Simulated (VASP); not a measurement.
Computed with PBE GGA, VASP's PBE PAW potentials (set 64) (plane waves; VASP).

Input for VASP

KPOINTS:
```
Automatic mesh
0
G
 7 7 7
0 0 0
```

### INCAR
```
ALGO = Normal
EDIFF = 1E-6
EDIFFG = -0.02
ENCUT = 520
GGA = PE
IBRION = 2
ISIF = 3
ISMEAR = 1
LASPH = .True.
LCHARG = .False.
LMAXMIX = 6
LREAL = .False.
LWAVE = .False.
NELM = 100
NSW = 60
PREC = Accurate
SIGMA = 0.1
SYSTEM = Cu3Au
```

File POSCAR:
```
Cu3Au
1
    3.7861254285     0.0000000000    -0.0000000000
    0.0000000000     3.7861254285     0.0000000000
    0.0000000000     0.0000000000     3.7861254285
Cu Au
3 1
Direct
  0.0000000000   0.5000000000   0.5000000000
  0.5000000000   0.0000000000   0.5000000000
  0.5000000000   0.5000000000   0.0000000000
  0.0000000000   0.0000000000   0.0000000000
```

POTCAR, in this order: Cu Au (PBE.64 set). Program: vasp_std.

Output

OSZICAR:
```
       N       E                     dE             d eps       ncg     rms          rms(c)
DAV:   1     0.356639274215E+03    0.35664E+03   -0.20710E+04  1064   0.269E+03
DAV:   2     0.179150070984E+02   -0.33872E+03   -0.32931E+03  1040   0.443E+02
DAV:   3    -0.161192639794E+02   -0.34034E+02   -0.32240E+02  1352   0.178E+02
DAV:   4    -0.171988317900E+02   -0.10796E+01   -0.10741E+01  1464   0.351E+01
DAV:   5    -0.172084679249E+02   -0.96361E-02   -0.96337E-02  1526   0.294E+00    0.151E+01
DAV:   6    -0.157916519478E+02    0.14168E+01   -0.27421E+01  1176   0.119E+02    0.752E+00
DAV:   7    -0.146113861388E+02    0.11803E+01   -0.71935E+00  1292   0.885E+01    0.470E+00
DAV:   8    -0.146121378543E+02   -0.75172E-03   -0.50156E-01  1448   0.816E+00    0.319E+00
DAV:   9    -0.146183039025E+02   -0.61660E-02   -0.33921E-01  1620   0.141E+01    0.204E+00
DAV:  10    -0.145839042569E+02    0.34400E-01   -0.17161E-01  1670   0.113E+01    0.202E-01
DAV:  11    -0.145847933598E+02   -0.88910E-03   -0.15099E-02  1562   0.166E+00    0.206E-01
DAV:  12    -0.145846664670E+02    0.12689E-03   -0.34046E-04  1520   0.218E-01    0.843E-02
DAV:  13    -0.145846278634E+02    0.38604E-04   -0.17425E-04  1472   0.133E-01    0.168E-02
DAV:  14    -0.145846271105E+02    0.75290E-06   -0.11373E-05  1114   0.359E-02    0.109E-02
DAV:  15    -0.145846269768E+02    0.13363E-06   -0.36357E-07   580   0.978E-03
   1 F= -.14584627E+02 E0= -.14583789E+02  d E =-.145846E+02
       N       E                     dE             d eps       ncg     rms          rms(c)
DAV:   1    -0.146004745521E+02   -0.15847E-01   -0.25177E-01  1188   0.932E+00    0.100E+00
DAV:   2    -0.145908344513E+02    0.96401E-02   -0.13804E-01  1118   0.880E+00    0.473E-01
DAV:   3    -0.145852658004E+02    0.55687E-02   -0.33170E-02  1168   0.529E+00    0.210E-01
DAV:   4    -0.145850163079E+02    0.24949E-03   -0.14536E-03  1576   0.614E-01    0.154E-01
DAV:   5    -0.145848807169E+02    0.13559E-03   -0.69537E-04  1642   0.614E-01    0.605E-02
DAV:   6    -0.145848421660E+02    0.38551E-04   -0.12381E-04  1584   0.205E-01    0.258E-02
DAV:   7    -0.145848383039E+02    0.38621E-05   -0.39317E-05  1594   0.895E-02    0.483E-03
DAV:   8    -0.145848377669E+02    0.53698E-06   -0.37383E-06   790   0.227E-02
   2 F= -.14584838E+02 E0= -.14583999E+02  d E =-.210790E-03
```

### OUTCAR
```
------------------------ aborting loop because EDIFF is reached ----------------------------------------
  FORCE on cell =-STRESS in cart. coord.  units (eV):
  Direction    XX          YY          ZZ          XY          YZ          ZX
  --------------------------------------------------------------------------------------
  Total        0.0495299      0.0495299      0.0495299      0.0000000     -0.0000000     -0.0000000
  in kB        1.4684759      1.4684759      1.4684759      0.0000000     -0.0000000     -0.0000000
  external PRESSURE =       1.4684759 kB  Pullay stress =       0.0000000 kB
  volume of cell :       54.04
      direct lattice vectors                 reciprocal lattice vectors
     3.780684509 -0.000000000  0.000000000     0.264502367 -0.000000000 -0.000000000
     0.000000000  3.780684509  0.000000000     0.000000000  0.264502367 -0.000000000
     0.000000000  0.000000000  3.780684509    -0.000000000  0.000000000  0.264502367
  FREE ENERGIE OF THE ION-ELECTRON SYSTEM (eV)
  ---------------------------------------------------
  free  energy   TOTEN  =       -14.5848377669 eV

  energy  without entropy=      -14.5823206341  energy(sigma->0) =      -14.58399872

 reached required accuracy - stopping structural energy minimisation
```
(Selected blocks of OUTCAR.)

**CONTCAR**
```
Cu3Au
   1.00000000000000
     3.7806845091910328   -0.0000000000000000    0.0000000000000000
     0.0000000000000000    3.7806845091910328    0.0000000000000000
     0.0000000000000000    0.0000000000000000    3.7806845091910328
  Cu              Au
     3     1
Direct
     0.0000000000000000    0.5000000000000000    0.5000000000000000
     0.5000000000000000    0.0000000000000000    0.5000000000000000
     0.5000000000000000    0.5000000000000000    0.0000000000000000
     0.0000000000000000    0.0000000000000000    0.0000000000000000
```

The compound is Cu3Au in the L1_2 structure. This run relaxes it. Symmetry was kept, so distortions that lower it aren't found. The start is the result of an earlier pass.
